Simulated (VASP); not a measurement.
# Cd2TeS (P1) in VASP: single point with PBEsol

Aim: the single point of Cd2TeS with PBEsol.

Program: VASP 6.6.1. These are calculated values, not measurements. Logs are shortened: lines on timing, memory, paths and dates and some standing lists are left out, and cuts for length are marked.

## Step 1: The cell of the first run

The typed cell holds 8 atoms: a = 7.083 Å, b = 4.385 Å, c = 7.491 Å, α = 89.98°, β = 90.02°, γ = 89.97°.

## Step 2: Single point, PBEsol

INCAR reads:

```
SYSTEM = Cd2TeS
  ALGO = Normal
  EDIFF = 1E-6
  ENCUT = 500
  GGA = PS
  GGA_COMPAT = .False.
  ISIF = 2
  ISMEAR = -1
  LASPH = .True.
  LCHARG = .True.
  LELF = .True.
  LREAL = .False.
  LVHAR = .True.
  LWAVE = .False.
  NBANDS = 46
  NELM = 120
  PREC = Accurate
  SIGMA = 0.05
```

KPOINTS reads:

```
k-points
0
Gamma
  4 4 2
  0 0 0
```

POSCAR reads:

```
Cd2TeS
1.0
    4.9684912892     -5.0476026223      0.0024540252
    3.1269118878      3.0748060058      0.0020154719
   -0.0042955643      0.0025089532      7.4911934954
Cd Te S
4 2 2
Direct
    0.3413591412      1.2496531940      0.8409177098
    1.1005371338      0.2514048230      0.2840168719
   -0.1048823541      0.7507067279      0.7836338696
    0.6542704162     -0.2479432507      0.3407892788
    0.4849059245      0.2520968181      0.1914394019
    0.5105460751      0.7497606794      0.6913534821
    0.0006400319      0.2505472948     -0.0658881918
   -0.0050990903     -0.2486087856      0.4341661656
```

Potentials or basis: VASP PAW PBE potentials, release 64 (Cd, Te, S).

The run is started by

```console
cat potpaw_PBE.64/Cd/POTCAR potpaw_PBE.64/Te/POTCAR potpaw_PBE.64/S/POTCAR > POTCAR
mpirun -np 1 vasp_std > vasp.out
```

OUTCAR:

```text
SYSTEM = Cd2TeS
   EDIFF = 1E-6
   ENCUT = 500
   GGA = PS
   ISIF = 2
   ISMEAR = -1
   LASPH = .True.
   LREAL = .False.
   NELM = 120
   PREC = Accurate

 ion  position               nearest neighbor table
   1  0.341  0.250  0.841-   7 2.51   6 2.74   6 2.74   5 2.82   2 3.73
   2  0.101  0.251  0.284-   8 2.58   8 2.58   7 2.71   5 2.81   1 3.73
   3  0.895  0.751  0.784-   7 2.58   7 2.58   8 2.71   6 2.81   4 3.73
   4  0.654  0.752  0.341-   8 2.51   5 2.74   5 2.74   6 2.82   3 3.73
   5  0.485  0.252  0.191-   4 2.74   4 2.74   2 2.81   1 2.82
   6  0.511  0.750  0.691-   1 2.74   1 2.74   3 2.81   4 2.82
   7  0.001  0.251  0.934-   1 2.51   3 2.58   3 2.58   2 2.71
   8  0.995  0.751  0.434-   4 2.51   2 2.58   2 2.58   3 2.71

  LATTYP: Found a triclinic cell.
 ALAT       =     8.3285615088
 B/A-ratio  =     0.5265533567
 C/A-ratio  =     0.8994584646
 COS(alpha) =     0.0002855518
 COS(beta)  =     0.0004007650
 COS(gamma) =     0.5261251336

  Lattice vectors:

 A1 = (   1.8415794014,  -8.1224086281,   0.0004385533)
 A2 = (  -3.1269118878,  -3.0748060058,  -0.0020154719)
 A3 = (   0.0042955643,  -0.0025089532,  -7.4911934954)

Analysis of symmetry for initial positions (statically):
=====================================================================
 Subroutine PRICEL returns:
 Original cell was already a primitive cell.

 Routine SETGRP: Setting up the symmetry group for a
 triclinic supercell.

 Subroutine GETGRP returns: Found  1 space group operations
 (whereof  1 operations were pure point group operations)
 out of a pool of  2 trial point group operations.

The static configuration has the point symmetry C_1 .

Analysis of symmetry for dynamics (positions and initial velocities):
=====================================================================
 Subroutine PRICEL returns:
 Original cell was already a primitive cell.

 Routine SETGRP: Setting up the symmetry group for a
 triclinic supercell.

 Subroutine GETGRP returns: Found  1 space group operations
 (whereof  1 operations were pure point group operations)
 out of a pool of  2 trial point group operations.

The dynamic configuration has the point symmetry C_1 .

 Subroutine INISYM returns: Found  1 space group operations
 (whereof  1 operations are pure point group operations),
 and found     1 'primitive' translations

----------------------------------------------------------------------------------------

                                     Primitive cell

  volume of cell :     232.6807

  direct lattice vectors                    reciprocal lattice vectors
     4.968491289 -5.047602622  0.002454025     0.098993864 -0.100671480  0.000090482
     3.126911888  3.074806006  0.002015472     0.162508424  0.159961440  0.000039610
    -0.004295564  0.002508953  7.491193495    -0.000076151 -0.000010058  0.133490037

  length of vectors
     7.082669267  4.385432019  7.491195147     0.141189731  0.228027744  0.133490059

  position of ions in fractional coordinates (direct lattice)
     0.341359141  0.249653194  0.840917710
     0.100537134  0.251404823  0.284016872
     0.895117646  0.750706728  0.783633870
     0.654270416  0.752056749  0.340789279
     0.484905924  0.252096818  0.191439402
     0.510546075  0.749760679  0.691353482
     0.000640032  0.250547295  0.934111808
     0.994900910  0.751391214  0.434166166

  ion indices of the primitive-cell ions
   primitive index   ion index
                 1           1
                 2           2
                 3           3
                 4           4
                 5           5
                 6           6
                 7           7
                 8           8

----------------------------------------------------------------------------------------

 KPOINTS: k-points

Automatic generation of k-mesh.
 Grid dimensions read from file:
 generate k-points for:    4    4    2

 Generating k-lattice:

  Cartesian coordinates                     Fractional coordinates (reciprocal lattice)
     0.024748466 -0.025167870  0.000022620     0.250000000  0.000000000  0.000000000
     0.040627106  0.039990360  0.000009903     0.000000000  0.250000000 -0.000000000
    -0.000038076 -0.000005029  0.066745019     0.000000000  0.000000000  0.500000000

  Length of vectors
     0.035297433  0.057006936  0.066745030

  Shift w.r.t. Gamma in fractional coordinates (k-lattice)
     0.000000000  0.000000000  0.000000000

 Subroutine IBZKPT returns following result:
 ===========================================

 Found     20 irreducible k-points:

 Following reciprocal coordinates:
            Coordinates               Weight
  0.000000  0.000000  0.000000      1.000000
  0.250000 -0.000000  0.000000      2.000000
  0.500000 -0.000000  0.000000      1.000000
 -0.000000  0.250000  0.000000      2.000000
  0.250000  0.250000  0.000000      2.000000
  0.500000  0.250000 -0.000000      2.000000
[... 12 lines left out ...]
  0.250000  0.500000  0.500000      2.000000
  0.500000  0.500000  0.500000      1.000000
   k-points           NKPTS =     20   k-points in BZ     NKDIM =     20   number of bands    NBANDS=     46
   number of dos      NEDOS =    301   number of ions     NIONS =      8
   total plane-waves  NPLWV =  96768
   dimension x,y,z NGX =    54 NGY =   32 NGZ =   56
   dimension x,y,z NGXF=   108 NGYF=   64 NGZF=  112
   ions per type =               4   2   2
   NGX,Y,Z   is equivalent  to a cutoff of  12.67, 12.13, 12.43 a.u.
   NGXF,Y,Z  is equivalent  to a cutoff of  25.35, 24.26, 24.86 a.u.
 SYSTEM =  Cd2TeS
   PREC   = accura    normal or accurate (medium, high low for compatibility)
   ISTART =      0    job   : 0-new  1-cont  2-samecut
   ICHARG =      2    charge: 1-file 2-atom 10-const
   ISPIN  =      1    spin polarized calculation?
   LNONCOLLINEAR =      F non collinear calculations
   LSORBIT =      F    spin-orbit coupling
   LASPH  =      T    aspherical Exc in radial PAW
   ENCUT  =  500.0 eV  36.75 Ry    6.06 a.u.  12.91  8.00 13.66*2*pi/ulx,y,z
   NELM   =    120;   NELMIN=  2; NELMDL= -5     # of ELM steps
   EDIFF  = 0.1E-05   stopping-criterion for ELM
   LREAL  =      F    real-space projection
   EDIFFG = 0.1E-04   stopping-criterion for IOM
   NSW    =      0    number of steps for IOM
   IBRION =     -1    ionic relax: 0-MD 1-quasi-New 2-CG
   NFREE  =      0    steps in history (QN), initial steepest desc. (CG)
   ISIF   =      2    stress and relaxation
   ISYM   =      2    0-nonsym 1-usesym 2-fastsym
   POTIM  = 0.5000    time-step for ionic-motion
   TEBEG  =    0.0;   TEEND  =   0.0 temperature during run
   PSTRESS=    0.0 pullay stress
   NELECT =      72.0000    total number of electrons
   NUPDOWN=      -1.0000    fix difference up-down
   EMIN   =  10.00;   EMAX   =-10.00  energy-range for DOS
   EFERMI =   0.00;   METHOD = LEGACY
   ISMEAR =    -1;   SIGMA  =   0.05  broadening in eV -4-tet -1-fermi 0-gaus
   EFERMI_NEDOS =   21; number of points for ismear=-14 and -15
   IALGO  =     38    algorithm
   IMIX   =      4    mixing-type and parameters
     AMIX     =   0.40;   BMIX     =  1.00
     AMIX_MAG =   1.60;   BMIX_MAG =  1.00
  volume/ion in A,a.u.               =      29.09       196.28
  Fermi-wavevector in a.u.,A,eV,Ry     =   1.107301  2.092495 16.682303  1.226115
  Thomas-Fermi vector in A             =   2.243813
   LORBIT       =      0    0 simple, 1 ext, 2 COOP (PROOUT), +10 PAW based schemes
   GGA     = PS    functional components
   LHFCALC =     F    Hartree Fock is set to
   AEXX    =    0.0000 exact exchange contribution
   IVDW    =     0    specifies the selected vdW correction
   LEPSILON=     F    determine dielectric tensor
   LRPA    =     F    only Hartree local field effects (RPA)
 non-spin polarized calculation
  energy-cutoff  :      500.00
  volume of cell :      232.68
 maximum number of plane-waves:      5944
 NGX is ok and might be reduce to    54
   NGX = 25   NGY = 15   NGZ = 27

 number of electron      71.9999989 magnetization

 Free energy of the ion-electron system (eV)
  ---------------------------------------------------
  ext. energy  EPLUGINS =         0.00000000
  ---------------------------------------------------
  free energy    TOTEN  =       -23.84541440 eV

  energy without entropy =      -23.84496891  energy(sigma->0) =      -23.84519165

 E-fermi :   2.4394     XC(G=0):  -9.1102

 val. band max:        2.1475631617   @ k =   0.0000   0.0000   0.0000
 cond. band min:       2.6638752905   @ k =   0.0000   0.0000   0.0000
 fundamental gap:      0.5163121287
 Fermi energy:         2.4393546224

 k-point     1 :       0.0000    0.0000    0.0000
  band No.  band energies     occupation
      1     -10.5015      2.00000
      2     -10.2619      2.00000
      3      -8.9336      2.00000
      4      -8.6344      2.00000
      5      -6.2592      2.00000
      6      -6.1974      2.00000
[... 38 lines left out ...]
     45       7.8863      0.00000
     46       7.9179      0.00000

 k-point     2 :       0.2500   -0.0000    0.0000
  band No.  band energies     occupation
      1     -10.4831      2.00000
      2     -10.2603      2.00000
      3      -8.9538      2.00000
      4      -8.6256      2.00000
      5      -6.2394      2.00000
      6      -6.1995      2.00000
[... 38 lines left out ...]
     45       7.5853      0.00000
     46       7.8113      0.00000

 k-point     3 :       0.5000   -0.0000    0.0000
  band No.  band energies     occupation
      1     -10.4639      2.00000
      2     -10.2589      2.00000
      3      -8.9748      2.00000
      4      -8.6166      2.00000
      5      -6.2118      2.00000
      6      -6.2015      2.00000
[... 38 lines left out ...]
     45       7.4969      0.00000
     46       7.5555      0.00000

 k-point     4 :      -0.0000    0.2500    0.0000
  band No.  band energies     occupation
      1     -10.4027      2.00000
      2     -10.2344      2.00000
      3      -8.8125      2.00000
      4      -8.6012      2.00000
      5      -6.2048      2.00000
      6      -6.1519      2.00000
[... 724 lines left out ...]
     45       7.9629      0.00000
     46       7.9662      0.00000

 k-point    19 :       0.2500    0.5000    0.5000
  band No.  band energies     occupation
      1     -10.2522      2.00000
      2     -10.2445      2.00000
      3      -8.6260      2.00000
      4      -8.6219      2.00000
      5      -6.1081      2.00000
      6      -6.1077      2.00000
[... 38 lines left out ...]
     45       8.0098      0.00000
     46       8.0117      0.00000

 k-point    20 :       0.5000    0.5000    0.5000
  band No.  band energies     occupation
      1     -10.2480      2.00000
      2     -10.2403      2.00000
      3      -8.6262      2.00000
      4      -8.6221      2.00000
      5      -6.0834      2.00000
      6      -6.0830      2.00000
[... 38 lines left out ...]
     45       8.5404      0.00000
     46       8.5435      0.00000

------------------------ aborting loop because EDIFF is reached ----------------------------------------

  FORCE on cell =-STRESS in cart. coord.  units (eV):
  Direction    XX          YY          ZZ          XY          YZ          ZX
  --------------------------------------------------------------------------------------
  -------------------------------------------------------------------------------------
  Total        0.4124999      0.4252595      0.2954367      0.0421787     -0.0090588     -0.0002865
  in kB        2.8403641      2.9282237      2.0342982      0.2904313     -0.0623767     -0.0019726
  external PRESSURE =       2.6009620 kB  Pullay stress =       0.0000000 kB

 VOLUME and BASIS-vectors are now :
 -----------------------------------------------------------------------------
  energy-cutoff  :      500.00
  volume of cell :      232.68
      direct lattice vectors                 reciprocal lattice vectors
     4.968491289 -5.047602622  0.002454025     0.098993864 -0.100671480  0.000090482
     3.126911888  3.074806006  0.002015472     0.162508424  0.159961440  0.000039610
    -0.004295564  0.002508953  7.491193495    -0.000076151 -0.000010058  0.133490037

 POSITION                                       TOTAL-FORCE (eV/Angst)
 -----------------------------------------------------------------------------------
      2.47307     -0.95330      6.30082         0.007442     -0.006555     -0.011683
      1.28442      0.26626      2.12838         0.004048     -0.005631     -0.004055
      6.79141     -2.20795      5.87406        -0.004648      0.004650      0.005954
      5.60089     -0.98921      2.55604        -0.009500      0.009051     -0.007693
      3.19671     -1.67198      1.43581        -0.000498      0.000689     -0.004995
      4.87811     -0.26993      5.18183         0.001332     -0.000484     -0.006607
      0.78261      0.76950      6.99812        -0.015870      0.015461      0.015196
      7.29083     -2.71039      3.25638         0.017695     -0.017181      0.013883
 -----------------------------------------------------------------------------------
    total drift:                                0.001221     -0.000666      0.000678

  FREE ENERGIE OF THE ION-ELECTRON SYSTEM (eV)
  ---------------------------------------------------
  free  energy   TOTEN  =       -23.8454143986 eV

  energy  without entropy=      -23.8449689054  energy(sigma->0) =      -23.84519165
```

Run time: 6.3 min. Hardware: 1 thread of Oxide Virtual Turin-like, shared host; peak memory 0.36 GiB.

Results:

* Free energy: -23.8454 eV
* Pressure: 0.3 GPa
* Largest force: 0.028 eV/Å
* Band gap on the k mesh: 0.52 eV

Forces in eV/Å, atoms in the order of the input:
```
Cd   0.007 -0.007 -0.012
Cd   0.004 -0.006 -0.004
Cd  -0.005  0.005  0.006
Cd  -0.009  0.009 -0.008
Te   0.000  0.001 -0.005
Te   0.001  0.000 -0.007
S   -0.016  0.015  0.015
S    0.018 -0.017  0.014
```

Caveat: semilocal functionals underestimate gaps, and a narrow one can read as zero; the PAW data sets were made with another functional, which shifts forces and pressure a little; spin-orbit coupling is left out, which moves the levels of the heavy elements.
